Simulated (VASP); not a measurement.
A convergence study with VASP on NaF (rock salt): a few settings are varied, all else stays as given below, so the limit is that of these other settings. The cell's lengths are 1 % over those of the tabulated start and one atom is moved, so it is off equilibrium.

```xyz
2
Lattice="0.0000 2.3382 2.3382 2.3382 0.0000 2.3382 2.3382 2.3382 0.0000" Properties=species:S:1:pos:R:3 pbc="T T T"
Na     0.0000     0.0000     0.0000
F      2.3988     2.3382     2.3382
```

Method: PBE GGA, VASP's PBE PAW potentials (set 64) (plane waves; VASP 6.6.1). The last row used: ADDGRID = .TRUE., 600 eV cut-off, 11×11×11 Γ-centred mesh, Gaussian smearing of 0.050 eV, potentials Na_pv F.

Gaps are read on the run's mesh, which can miss a band edge.

```
setting                                         E (eV/atom)  pressure (GPa)  gap on the mesh (eV)  plane waves
----------------------------------------------  -----------  --------------  --------------------  -----------
ADDGRID = unset, ENCUT = 300, PREC = Low            -4.3737          -49.49                 6.358          310
ADDGRID = unset, ENCUT = 300, PREC = Normal         -4.3702          -49.46                 6.362          310
ADDGRID = .TRUE., ENCUT = 300, PREC = Normal        -4.3701          -49.48                 6.363          310
ADDGRID = .TRUE., ENCUT = 300, PREC = Accurate      -4.3679          -49.31                 6.355          310
ADDGRID = unset, ENCUT = 400, PREC = Low            -4.2994           -6.24                 6.169          483
ADDGRID = unset, ENCUT = 400, PREC = Normal         -4.2969           -6.27                 6.167          483
ADDGRID = .TRUE., ENCUT = 400, PREC = Normal        -4.2969           -6.25                 6.167          483
ADDGRID = .TRUE., ENCUT = 400, PREC = Accurate      -4.2936           -6.41                 6.169          483
ADDGRID = unset, ENCUT = 500, PREC = Low            -4.2857            0.60                 6.157          662
ADDGRID = unset, ENCUT = 500, PREC = Normal         -4.2825            0.55                 6.156          662
ADDGRID = .TRUE., ENCUT = 500, PREC = Normal        -4.2823            0.55                 6.155          662
ADDGRID = .TRUE., ENCUT = 500, PREC = Accurate      -4.2822            0.53                 6.155          662
ADDGRID = unset, ENCUT = 600, PREC = Low            -4.2863            0.65                 6.159          881
ADDGRID = unset, ENCUT = 600, PREC = Normal         -4.2831            0.62                 6.157          881
ADDGRID = .TRUE., ENCUT = 600, PREC = Normal        -4.2831            0.62                 6.157          881
ADDGRID = .TRUE., ENCUT = 600, PREC = Accurate      -4.2830            0.62                 6.157          881
```

Left out are rungs that failed or repeat a setting and relaxations that didn't move; long series are thinned to 24 rows.

The compound is NaF in the rock salt structure. The cell was not relaxed at this level, it is distorted from the ideal structure.
